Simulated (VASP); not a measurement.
Here is a VASP 6.6.1 calculation.

The input INCAR:

```
SYSTEM = Ti2NO
  PREC = Accurate
  ENCUT = 600
  EDIFF = 1E-6
  ISMEAR = 1
  SIGMA = 0.2
  LREAL = .False.
  LASPH = .True.
  NELM = 80
  ALGO = Normal
  ISIF = 3
  LWAVE = .False.
  LCHARG = .False.
  GGA = PS
  IBRION = 2
  NSW = 40
  EDIFFG = -0.005
  KPAR = 4
```

The input KPOINTS:

```
regular mesh
0
Gamma
  10 10 10
  0 0 0
```

The input POSCAR:

```
Ti2NO
1.0
    4.2400000000      0.0000000000      0.0000000000
    0.0000000000      4.2400000000      0.0000000000
    0.0000000000      0.0000000000      4.2400000000
Ti N O
4 2 2
Direct
    0.0000000000      0.0000000000      0.0000000000
    0.0000000000      0.5000000000      0.5000000000
    0.5000000000      0.0000000000      0.5000000000
    0.5000000000      0.5000000000      0.0000000000
    0.0000000000      0.5000000000      0.0000000000
    0.0000000000      0.0000000000      0.5000000000
    0.5000000000      0.5000000000      0.5000000000
    0.5000000000      0.0000000000      0.0000000000
```

Potentials or basis: VASP PAW PBE potentials, release 64 (Ti_sv, N, O).

The run is started by

```console
$ cat potpaw_PBE.64/Ti_sv/POTCAR potpaw_PBE.64/N/POTCAR potpaw_PBE.64/O/POTCAR > POTCAR
$ mpirun -np 4 vasp_std > vasp.out
```

Task: Predict the space group after relaxing (to 0.05 Å).

Result: P4/mmm (No. 123).

Task: Estimate the relaxed volume.

Result: 9.36 Å³/atom.

Task: Estimate the band gap on the k mesh.

Result: None (metal or under the smearing width).

Final structure:
```
CELL_PARAMETERS angstrom
4.21763 0.00000 0.00000
0.00000 4.21425 0.00000
0.00000 0.00000 4.21425
ATOMIC_POSITIONS crystal
Ti 0.00000 0.00000 0.00000
Ti 0.00000 0.50000 0.50000
Ti 0.50000 0.00000 0.50000
Ti 0.50000 0.50000 0.00000
N 0.00000 0.50000 0.00000
N 0.00000 0.00000 0.50000
O 0.50000 0.50000 0.50000
O 0.50000 0.00000 0.00000
```

Caveat: the PAW data sets were made with another functional, which shifts forces and pressure a little; semilocal functionals often make such compounds metallic where correlation or magnetic order opens a gap, which also shifts bond lengths.

Run time: the PBEsol cell relaxation behind this (8 atoms in its input) took 5.5 min (wall time) on 4 MPI ranks of Intel Xeon 6975P-C (Granite Rapids). The host was shared with other jobs, which can slow a run.
